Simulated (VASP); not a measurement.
All values below come from PBEsol GGA, VASP's PBE PAW potentials (set 64) (plane waves; VASP).

Input for VASP

### KPOINTS
```
Automatic mesh
0
G
 11 11 3
0 0 0
```

POSCAR:
```
La
1.0
  1.5359123839  -2.6602797373   0.0000000000
  1.5359123839   2.6602797373   0.0000000000
  0.0000000000   0.0000000000  10.1550551187
La
4
Cart
  0.0000000000   0.0000000000   5.0775275593
  0.0000000000   0.0000000000   0.0000000000
  1.5359123839   0.8867616860   2.5387637797
  1.5359123839  -0.8867616860   7.6162913390
```

**INCAR**
```
! general
SYSTEM  = La
PREC    = Accurate
ENCUT   = 500
LREAL   = F
LASPH   = T   ! aspherical one-centre terms

! electronic loop
EDIFF   = 1E-6   ! SCF stop (eV)
NELM    = 100   ! most electronic steps
ALGO    = Normal   ! blocked Davidson
LMAXMIX = 6   ! l cut-off of mixed one-centre charges

! smearing
ISMEAR  = 1   ! Methfessel-Paxton
SIGMA   = 0.1

! functional
GGA     = PS   ! PBEsol

! ions
IBRION  = 2   ! conjugate gradients
NSW     = 40   ! most ionic steps
ISIF    = 3   ! ions, shape and volume
EDIFFG  = -0.02   ! ionic stop
PSTRESS = 450   ! kbar

! output
LWAVE   = F
LCHARG  = F
```

POTCAR, in this order: La (PBE.64 set). Program: vasp_std.

Energy and stress use the plane-wave basis of the starting cell.

Task: Estimate the energy per atom (σ→0), volume per atom, band gap (on the k-mesh).

Result: 
```
Item                                                         Value
------------------------  ----------------------------------------
energy per atom (σ→0)                               -4.070 eV/atom
band gap (on the k-mesh)  none (metal, semimetal or under 0.01 eV)
volume per atom                                      18.89 Å³/atom
```

OSZICAR:
```
...
DAV:   5    -0.162806000185E+02   -0.37021E-06   -0.34087E-06  1768   0.205E-02
   6 F= 0.49414732E+01 E0= 0.49413213E+01  d E =-.342724E-04
       N       E                     dE             d eps       ncg     rms          rms(c)
DAV:   1    -0.162809682231E+02   -0.36857E-03   -0.71236E-03  2630   0.168E+00    0.470E-02
DAV:   2    -0.162808989617E+02    0.69261E-04   -0.30153E-04  3006   0.192E-01    0.242E-02
DAV:   3    -0.162808722215E+02    0.26740E-04   -0.12814E-04  3152   0.122E-01    0.609E-03
DAV:   4    -0.162808722046E+02    0.16898E-07   -0.58915E-06  1930   0.275E-02
   7 F= 0.49414426E+01 E0= 0.49413171E+01  d E =-.649090E-04
```

The compound is La in the dhcp structure. This run relaxes it under an external pressure of 45 GPa. Symmetry was kept, so distortions that lower it aren't found.
